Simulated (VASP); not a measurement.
Method: TPSS meta-GGA, VASP's PBE PAW potentials (set 64) (plane waves; VASP).

VASP input:

**INCAR**
```
SYSTEM = Ca atom
PREC = Normal
ENCUT = 520
EDIFF = 1E-6
NELM = 200
ALGO = All
LREAL = .FALSE.
LASPH = .TRUE.
ISMEAR = 0
SIGMA = 0.01
METAGGA = TPSS
LMIXTAU = .TRUE.
ISPIN = 2
MAGMOM = 0
LORBIT = 10
LWAVE = .FALSE.
LCHARG = .FALSE.
ISYM = 0
NUPDOWN = 0
```

**KPOINTS**
```
Automatic mesh
0
Gamma
1 1 1
0 0 0
```

POSCAR:
```
Ca atom
1
   12.0000000000     0.0000000000     0.0000000000
    0.0000000000    12.5000000000     0.0000000000
    0.0000000000     0.0000000000    13.0000000000
Ca
1
Direct
  0.0000000000   0.0000000000   0.0000000000
```

POTCAR, in this order: Ca_sv (PBE.64 set). Program: vasp_gam. Read from the step before: WAVECAR.

What VASP printed:

File OSZICAR:
```
       N       E                     dE             d eps       ncg     rms           ort
SDA:   1    -0.650666053687E+01   -0.65067E+01    0.00000E+00     9   0.783E-01   0.000E+00
CGA:   2    -0.653538074882E+01   -0.28720E-01   -0.28657E-01     9   0.752E-01   0.960E-03
CGA:   3    -0.654355722915E+01   -0.81765E-02   -0.93164E-02     9   0.110E-01   0.812E-03
CGA:   4    -0.654528806575E+01   -0.17308E-02   -0.17350E-02     9   0.524E-02   0.113E-03
CGA:   5    -0.654665749991E+01   -0.13694E-02   -0.13914E-02     9   0.401E-02  -0.177E-03
CGA:   6    -0.654757186748E+01   -0.91437E-03   -0.92352E-03     9   0.217E-02  -0.221E-03
CGA:   7    -0.654799841966E+01   -0.42655E-03   -0.42636E-03     9   0.909E-03  -0.574E-04
CGA:   8    -0.654820217974E+01   -0.20376E-03   -0.20434E-03     9   0.328E-03  -0.290E-04
CGA:   9    -0.654827245012E+01   -0.70270E-04   -0.70423E-04     9   0.976E-04  -0.132E-04
CGA:  10    -0.654829160758E+01   -0.19157E-04   -0.19208E-04     9   0.275E-04   0.429E-05
CGA:  11    -0.654829755514E+01   -0.59476E-05   -0.59586E-05     9   0.111E-04   0.442E-05
SDA:  12    -0.654830048514E+01   -0.29300E-05   -0.28879E-05     9   0.582E-05   0.277E-05
CGA:  13    -0.654830260584E+01   -0.21207E-05   -0.20343E-05     9   0.314E-05  -0.180E-06
SDA:  14    -0.654830309355E+01   -0.48771E-06   -0.57315E-06     9   0.150E-05   0.167E-05
   1 F= -.65483031E+01 E0= -.65483031E+01  d E =-.689675E-41  mag=    -0.0000
```

**OUTCAR**
```
------------------------ aborting loop because EDIFF is reached ----------------------------------------
  FORCE on cell =-STRESS in cart. coord.  units (eV):
  Direction    XX          YY          ZZ          XY          YZ          ZX
  --------------------------------------------------------------------------------------
  Total       -0.0431399     -0.0336576     -0.0293334      0.0000067      0.0000056      0.0000035
  in kB       -0.0354450     -0.0276541     -0.0241012      0.0000055      0.0000046      0.0000029
  external PRESSURE =      -0.0290668 kB  Pullay stress =       0.0000000 kB
  volume of cell :     1950.00
      direct lattice vectors                 reciprocal lattice vectors
    12.000000000  0.000000000  0.000000000     0.083333333  0.000000000  0.000000000
     0.000000000 12.500000000  0.000000000     0.000000000  0.080000000  0.000000000
     0.000000000  0.000000000 13.000000000     0.000000000  0.000000000  0.076923077
 POSITION                                       TOTAL-FORCE (eV/Angst)
 -----------------------------------------------------------------------------------
      0.00000      0.00000      0.00000         0.000001      0.000001      0.000001
 -----------------------------------------------------------------------------------
    total drift:                                0.000001      0.000001      0.000001
  FREE ENERGIE OF THE ION-ELECTRON SYSTEM (eV)
  ---------------------------------------------------
  free  energy   TOTEN  =        -6.5483030935 eV

  energy  without entropy=       -6.5483030935  energy(sigma->0) =       -6.54830309

 total charge

# of ion       s       p       d       tot
------------------------------------------
    1        2.165   5.794   0.000   7.960

 magnetization (x)

# of ion       s       p       d       tot
------------------------------------------
    1       -0.000   0.000   0.000  -0.000
```
(Selected blocks of OUTCAR.)

### OUTCAR
```
 val. band max:       -3.6311261764   @ k =   0.0000   0.0000   0.0000

 cond. band min:      -1.6625475983   @ k =   0.0000   0.0000   0.0000


 Fermi energy:        -3.5362745437

 spin component 1

 k-point     1 :       0.0000    0.0000    0.0000
  band No.  band energies     occupation
      1     -47.7462      1.00000
      2     -28.2344      1.00000
      3     -28.2344      1.00000
      4     -28.2343      1.00000
      5      -3.6311      1.00000
      6      -1.6625      0.00000
      7      -1.6618      0.00000
      8      -1.6595      0.00000
      9      -1.6592      0.00000

 Fermi energy:        -3.5362745437

 spin component 2

 k-point     1 :       0.0000    0.0000    0.0000
  band No.  band energies     occupation
      1     -47.7462      1.00000
      2     -28.2344      1.00000
      3     -28.2344      1.00000
      4     -28.2343      1.00000
      5      -3.6311      1.00000
      6      -1.6624      0.00000
      7      -1.6618      0.00000
      8      -1.6596      0.00000
      9      -1.6593      0.00000
```

The atom is in its closed-shell 4s² singlet, which is calcium's ground state.

The cell is a free atom in a box.
